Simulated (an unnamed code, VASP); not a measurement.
# Cross-check of WS2 between VASP and the unnamed code, part 2 of 2

Aim: how closely do two programs agree when they are given the same cell, functional and k mesh? The cell is taken from a series of runs on this material, whose earlier steps may have relaxed, scaled, displaced or heated it; both programs get it as it stands.

VASP 6.6.1 and the unnamed code.

So far: The starting structure; VASP: zone-centre phonons, PBEsol.

### 3. The unnamed code: zone-centre phonons, PBEsol

Level of this step: the unnamed code beside VASP: Kohn-Sham DFT, plane waves, PBEsol (unnamed code).

The unnamed code runs on its PAW soft_1 files.

The same cell, functional, mesh and smearing now go to the unnamed code, which takes its cutoff from its data sets.

Contents of input.yaml:

```yaml
crystal:
  lattice:
    - [3.144341319, 0.0, 0.0]
    - [-1.5721706595, 2.8047718443, 0.0]
    - [0.0, 0.0, 29.504]
  atoms:
    - { symbol: W, position: [0.0, 0.0, 0.3389370933] }
    - { symbol: S, position: [0.3296373808, 0.6592747615, 0.391937622] }
    - { symbol: S, position: [0.6703626192, 0.3407252385, 0.2859365646] }
  periodic: [true, true, false]
kpoints:
  mp_grid: { grid: [15, 15, 1] }
hamiltonian:
  xc: pbesol
  pseudopotentials: { kind: paw, paw: { folder: soft_1 }, xc_functional: pbe }
scf:
  occupations: { method: methfessel_paxton, width: 0.2 }
output:
  eigenvalues: true
phonons:
  method: dfpt
```

Run with:

```console
> dft run input.yaml --threads 4 --pin off --max-ram 16384MiB --backend cpu --events-out ev --progress --plain --runs-dir out
```

Numbers of over 12 decimals in the logs are rounded to 6 here.

The log of the run:

```text
Warning: crystal.symmetry: narrowed to the stabiliser of the run's FFT grids — unitary ops 4 → 2. A phonons.method: dfpt run fills in the rows of the dynamical matrix that it does not solve by its symmetry operations, which is exact only for operations that map its FFT grids onto themselves: filled in by any other, the frequencies could depend on the order in which like atoms are typed, or, by more than the grids' own error, on where the crystal sits among the grids' points. Excluded: 2 operations. The run can therefore solve more perturbations, solve them on more k-points, or both, and cost more. [rest of the remark cut]
Engine: dft, aarch64-unknown-linux-gnu
Pseudopotentials: kind: paw
Pseudopotential: W, paw, valence charge 14, recommended cutoff 420 eV (normal), soft_1/W.paw
Pseudopotential: S, paw, valence charge 6, recommended cutoff 420 eV (normal), soft_1/S.paw
Functional definition: PBEsol
  exchange = pbesol_x
  correlation = pbesol_c
Crystal: 3 atoms, lattice volume = 260.200 Å³
Basis set: ecut = 420 eV, 5123 PW (Γ), exchange–correlation on 48×48×400 points (8 copies of the dense FFT grid, shifted against one another)
Bands: 17, of which v1, the nominal top of the filled ones, is band 13 counted from 1 (12 counted from 0)
Symmetry: 4 space group operations
k-points: 64 of 225 (irreducible under 2 space group operations, time reversal used)
Non-local potential: W, projectors of the file, l = 0: 3, l = 1: 2, l = 2: 2, l = 3: 1
Non-local potential: S, projectors of the file, l = 0: 2, l = 1: 2, l = 2: 1
PAW form: soft (Blöchl's): semilocal exchange-correlation on the pseudo side does not see the compensation charge
PAW frozen core: W, regenerated for the run's functional, and the local potential with it (the file was generated under x = pbe(κ = 0.804, μ = 0.219515), c = pbe(β = 0.066725))
PAW frozen core: S, regenerated for the run's functional, and the local potential with it (the file was generated under x = pbe(κ = 0.804, μ = 0.219515), c = pbe(β = 0.066725))
PAW one-centre angular grid: W, 590 points (default); XC on 64 Gauss nodes
PAW one-centre angular grid: S, 110 points (default); XC on 64 Gauss nodes
Initial density: superposition of atomic densities (neutral atoms: chi_scale 0, normalization atom)
Initial wavefunctions: pseudopotential atomic-orbital guess
Functional: x = pbesol(κ = 0.804, μ = 0.123457), c = pbesol(β = 0.046)
SCF iter   1: F=—  HF=-12029.561343 eV  |F-HF|=—  |Δ(HF+E_count)|=         —  Δρ=2.05e-2  dr2=1.28e0  ethr=3.10e-3  ⟨swp⟩=15.9  Hψ=11743  notcnv=0
preconditioner: auto → LDOS  [metal: Δε(μ)=0.038 eV  Ē_g=8.854 eV  σ=0.200 eV  W_gap=0.16  n_scr=16 (ndim 8)  ℏωp=9.8 eV  f_vac=0.756  D(μ)=1.12/eV (n_scr^D=8)  β→1.0]
SCF iter   2: F=—  HF=-12029.307254 eV  |F-HF|=—  |Δ(HF+E_count)|=   2.54e-1  S|Δr|=    0.00e0  Δρ=1.05e-2  dr2=5.72e-1  ethr=3.10e-3  ⟨swp⟩=5.0  Hψ=3953  notcnv=0
SCF iter   3: F=—  HF=-12029.137129 eV  |F-HF|=—  |Δ(HF+E_count)|=   1.70e-1  S|Δr|=    0.00e0  Δρ=2.40e-3  dr2=1.94e-2  ethr=2.20e-3  ⟨swp⟩=3.4  Hψ=2721  notcnv=0
SCF iter   4: F=—  HF=-12029.134321 eV  |F-HF|=—  |Δ(HF+E_count)|=   2.81e-3  S|Δr|=    0.00e0  Δρ=7.19e-4  dr2=1.50e-3  ethr=7.47e-5  ⟨swp⟩=3.5  Hψ=2669  notcnv=0
SCF iter   5: F=—  HF=-12029.133926 eV  |F-HF|=—  |Δ(HF+E_count)|=   3.95e-4  S|Δr|=    0.00e0  Δρ=1.22e-4  dr2=1.34e-5  ethr=5.77e-6  ⟨swp⟩=3.7  Hψ=2680  notcnv=0
SCF iter   6: F=—  HF=-12029.133957 eV  |F-HF|=—  |Δ(HF+E_count)|=   3.07e-5  S|Δr|=    0.00e0  Δρ=2.46e-5  dr2=2.04e-6  ethr=5.15e-8  ⟨swp⟩=4.2  Hψ=2915  notcnv=0
SCF iter   7: F=—  HF=-12029.133845 eV  |F-HF|=—  |Δ(HF+E_count)|=   1.12e-4  S|Δr|=    0.00e0  Δρ=5.73e-6  dr2=6.17e-8  ethr=7.86e-9  ⟨swp⟩=3.5  Hψ=2106  notcnv=0
SCF iter   8: F=—  HF=-12029.133845 eV  |F-HF|=—  |Δ(HF+E_count)|=   1.64e-7  S|Δr|=    0.00e0  Δρ=1.35e-6  dr2=2.70e-9  ethr=2.37e-10  ⟨swp⟩=3.7  Hψ=2768  notcnv=0
SCF iter   9: F=—  HF=-12029.133845 eV  |F-HF|=—  |Δ(HF+E_count)|=   1.50e-8  S|Δr|=    0.00e0  Δρ=2.34e-7  dr2=1.24e-10  ethr=1.04e-11  ⟨swp⟩=3.7  Hψ=2667  notcnv=0
SCF iter  10: F=-12029.133845 eV  HF=-12029.133845 eV  |F-HF|=3.09e-11  |Δ(HF+E_count)|=  7.22e-10  S|Δr|=    0.00e0  Δρ=6.13e-8  dr2=7.53e-12  ethr=1.00e-12  ⟨swp⟩=17.3  Hψ=10826  notcnv=0
SCF 1 converged in 10 iterations: F = -12029.133845 eV  dr2 = 7.53e-12
  greatest PAW one-centre occupation: 0.999 electrons in one spin orbital (limit 2), on the W atom at site 0 (counted from 0), in its partial waves of l = 0
DFPT response loops at Γ: preconditioner auto → none (partly filled bands, converged f_vac=0.763); β = 0.50; Broyden in place of MSR1
SCF converged after 10 iterations
Stability not checked: this state was not tested for a lower state beside it, because cold or Methfessel-Paxton smearing, or corrected tetrahedra, fill the levels in a way that the test cannot read (fill_not_monotonic; see scf.lower_state_search)
Free energy (F): -12029.133845 eV
Harris-Foulkes:  -12029.133845 eV  (|F-HF|=3.09e-11)
Internal energy: -12029.134793 eV  (E = F + TS)
E sigma→0 (E₀):  -12029.134082 eV
Entropy (-TS):   0.000948 eV (0.316 meV/atom)
Fermi energy:    -4.877772 eV
Step filling:    the computed levels leave a gap of 0.0079 eV = 0.0 smearing widths at the electron count; against every level under it full and every level over it empty, smearing changes F+E_penalty+E_count by -0.433 meV and its σ→0 estimate by -0.670 meV
--- Per-component energies (eV) ---
  E_band       = -623.891767
  E_kinetic    = 633.430422
  E_local      = -42775.893487  (includes V_loc(G=0)·N_el)
  E_nonlocal   = 46.921346
  E_hartree    = 21025.605793
  E_xc         = -441.745884
  E_vxc        = -396.050389  (∫ρ·V_xc dr)
  E_paw        = -9635.666558  (= ΣΔE_a)
  E_vpaw       = -183.511419  (= ΣTr[D̂ρ^β])
  E_aug_tail   = 0.000155  (compensation charges beyond the density's cutoff)
  E_ewald      = 19117.867664
  E_core_change = 0.345757  (= ΣΔE_core)
  E_smearing   = 0.000948  (= −TS)
  E_closure    = -0.000000  (closes the sum)
  Σ components = -12029.133845   (vs F -12029.133845, Δ=0.00e0)
--- Band table (eV; the first three rows and the last of 64) ---
  k-point 0: bands = [... 9 lower, -8.1522, -5.9610, -5.7767, -5.5948, -5.5482, -5.3018, -1.4579, -1.3706]
  k-point 1: bands = [... 9 lower, -7.9366, -6.6101, -6.0436, -5.9041, -5.0826, -4.8496, -1.7226, -1.4050]
  k-point 2: bands = [... 9 lower, -7.8594, -7.4492, -6.5306, -6.0404, -4.6948, -4.3565, -2.1566, -1.4570]
  k-point 63: bands = [... 9 lower, -9.5038, -9.1747, -8.0795, -5.2564, -4.6416, -2.5504, -2.4611, -0.2443]
--- Phonons (Γ-DFPT): 9 representative perturbations + reference, on 64 of 225 k-points (Σ response iterations 38) ---
  ASR residual: 6.745e-5 → 0.000e0 eV/Å²; symmetrization residual: 1.181e-5 eV/Å²
  The last average, over the group as it would stand without the narrowing to the FFT grids, took up to 4.616e-7 eV/Å² of the zone centre's force constants
  ASR residual per site (eV/Å²): 6.75e-5 1.07e-5 9.12e-6
  Γ frequencies (cm⁻¹): 0.00 0.00 0.00 214.12 239.55 272.47 274.33 370.16 382.25
  non-analytic LO–TO correction: not included (Born effective charges unavailable; polar crystals: no LO–TO splitting at Γ)
```

Elapsed: 77 s, on 4 threads of Arm Neoverse V1, shared host; peak memory 1.3 GiB.

### 4. Comparison

Known differences besides the potentials themselves: the unnamed code cuts the interaction across the vacuum, VASP repeats the sheet with a dipole correction; the data sets differ in valence electrons: 26 a cell in the unnamed code, 18 in VASP; the data sets hold 26 valence electrons in the unnamed code (PAW soft_1 files) and 18 in VASP; the cutoff is 420 eV in the unnamed code and 600 eV in VASP; the unnamed code makes its cores anew for this functional, VASP keeps those of its PBE data sets. Total energies have different zeros and are not compared.

Both answers:

```csv
quantity,unnamed code,VASP,difference
optical mode 1 (cm⁻¹),214.1,221.2,-3.19 %
optical mode 2 (cm⁻¹),239.6,241.0,-0.62 %
optical mode 3 (cm⁻¹),272.5,274.2,-0.65 %
optical mode 4 (cm⁻¹),274.3,276.8,-0.89 %
optical mode 5 (cm⁻¹),370.2,374.5,-1.16 %
optical mode 6 (cm⁻¹),382.2,384.3,-0.53 %
```

Modes are paired by rising frequency and degeneracy, not by their patterns, so a pair may still set unlike modes beside each other.

### 5. Summary of results

```yaml
r_m_s_difference_of_the_optical_zone_centre_modes_each_program_s_sorted_by_frequency_zone_centre_phonons_pbesol: 3.7 cm⁻¹
difference_in_optical_mode_1_zone_centre_phonons_pbesol: -3.2 %
```

The r.m.s. difference of the optical zone-centre modes, each program's sorted by frequency is 3.7 cm⁻¹ (zone-centre phonons, PBEsol). Among the rows given in per cent, the largest difference of the zone-centre phonons, PBEsol pair is in optical mode 1, -3.2 %. Such differences can come from data sets, numerical settings and the points named under the comparisons, not from the functional's error against experiment.

[Lines on the potential files, build, host, timing and source positions are cut from VASP's logs without a mark.]

[Logs are printed without paths, hosts, clocks, repeated set-up lines and the standing remarks that a program may print on its own settings, such as how far it seeks lower states.]

[Hosts, paths, dates, database ids (printed as entryN), source tags and the programs' standing remarks are cut or masked in the printed files.]
